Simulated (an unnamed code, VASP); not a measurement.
**Two plane-wave programs on AlBN**

```
Al B N
1.0
     2.80101    0.00000    0.00000
     0.00000    2.80101    0.00000
     0.00000    0.00000    4.33730
Al B N
1 1 1
Direct
  0.00000 0.00000 0.00000
  0.50000 0.50000 0.00000
  0.50000 0.50000 0.50000
```

Alike in both runs: task relaxation of cell and atoms; functional PBE; k mesh 6 × 6 × 4; occupations gaussian, width 0.1 eV; no spin polarisation.

```csv
,VASP,unnamed code
version,VASP 6.6.1,unnamed code
potentials or method,"VASP PAW PBE potentials, release 64 (Al, B, N)","scalar-relativistic, plane waves, PAW"
plane-wave cutoff (eV),600,420
valence electrons in the cell,11,11
```

The unnamed code gave:

* gap on the k mesh at the Fermi level, each at its own relaxed structure (eV): none
* relaxed volume (Å³/atom): 15.10
* relaxed cell length with the largest relative difference (Å): 4.113
* energy change over the relaxation (meV/atom): -1754

Question: What did VASP give for the same quantities?

Answer: gap on the k mesh at the Fermi level, each at its own relaxed structure (eV): none; relaxed volume (Å³/atom): 13.25; relaxed cell length with the largest relative difference (Å): 3.848; energy change over the relaxation (meV/atom): -1668.

A gap of «none» marks a metal or a gap that the smearing closes. One of these differences is far larger than is usual between the two programs; its cause wasn't traced.

Caveats: the k mesh is coarse (spacing up to 0.37 Å⁻¹), so the values aren't converged; the volume moved by over 15 % (VASP).

Run times:

- unnamed code: 46 s of wall time on 1 thread of an Arm Neoverse N1, started by `dft run input.yaml --threads 1 --pin off --max-ram 2560MiB --backend cpu --events-out ev --progress --plain --runs-dir out`.

Each run was timed once on a shared host, so it is rough. The unnamed code's time covers its whole relaxation, of 22 steps. The unnamed code was a development build. These times show the scale of the cost.
